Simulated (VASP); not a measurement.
VASP runs on BaTiO$_{3}$ (space group Pm-3m) share one base input (PBE GGA, plane waves, VASP's PBE PAW potentials (set 64)) and change the settings named in each case.

### POSCAR
```
BaTiO3
1
    4.0693980000     0.0000000000     0.0000000000
    0.0000000000     4.0693980000     0.0000000000
    0.0000000000     0.0000000000     4.0693980000
Ba Ti O
1 1 3
Direct
  0.5000000000   0.5000000000   0.5000000000
  0.0000000000   0.0000000000   0.0000000000
  0.5000000000   0.0000000000   0.0000000000
  0.0000000000   0.5000000000   0.0000000000
  0.0000000000   0.0000000000   0.5000000000
```

### KPOINTS
```
Automatic mesh
0
Gamma
4 4 4
0 0 0
```

### INCAR
```
SYSTEM = BaTiO3
PREC = Accurate
ENCUT = 400
EDIFF = 1E-6
NELM = 100
ALGO = Normal
LREAL = .FALSE.
LASPH = .TRUE.
ISMEAR = 0
SIGMA = 0.01
GGA = PE
LMAXMIX = 4
LWAVE = .FALSE.
LCHARG = .FALSE.
ISIF = 2
```

POTCAR, in this order: Ba_sv Ti_sv O (PBE.64 set). Program: vasp_std.

```json
[
 {"change": "base run", "E(σ→0) (eV/atom)": "-7.9980", "pressure (GPa)": "-8.73"},
 {"change": "GGA = PS", "E(σ→0) (eV/atom)": "-8.3736", "pressure (GPa)": "-14.56"},
 {"change": "GGA_COMPAT = .FALSE., LNONCOLLINEAR = .TRUE., LSORBIT = .TRUE., MAGMOM = 0.0 0.0 0.0 0.0 0.0 0.0 0.0 0.0 0.0 0.0 0.0 0.0 0.0 0.0 0.0, program vasp_ncl", "E(σ→0) (eV/atom)": "-8.0374", "pressure (GPa)": "-8.72"},
 {"change": "KPOINTS 7×7×7 Γ-centred mesh", "E(σ→0) (eV/atom)": "…", "pressure (GPa)": "…"},
 {"change": "LDAU = .TRUE., LDAUJ = 0 0 0, LDAUL = -1 2 -1, LDAUTYPE = 2, LDAUU = 0 5.0 0", "E(σ→0) (eV/atom)": "…", "pressure (GPa)": "…"}
]
```

Question: Some entries are withheld; supply them.

Answer: 
- KPOINTS 7×7×7 Γ-centred mesh, E(σ→0) (eV/atom): -8.0021
- KPOINTS 7×7×7 Γ-centred mesh, pressure (GPa): -8.71
- LDAU = .TRUE., LDAUJ = 0 0 0, LDAUL = -1 2 -1, LDAUTYPE = 2, LDAUU = 0 5.0 0, E(σ→0) (eV/atom): -7.3521
- LDAU = .TRUE., LDAUJ = 0 0 0, LDAUL = -1 2 -1, LDAUTYPE = 2, LDAUU = 0 5.0 0, pressure (GPa): -5.36

Energies of different potentials or functionals have different zeros.   At this cut-off the pressure may carry a Pulay error.

The structure comes from a computed database's BaTiO3 entry; how it stands against other phases isn't given here. The cell was not relaxed at this level, its lattice was scaled by up to 2.5 %.
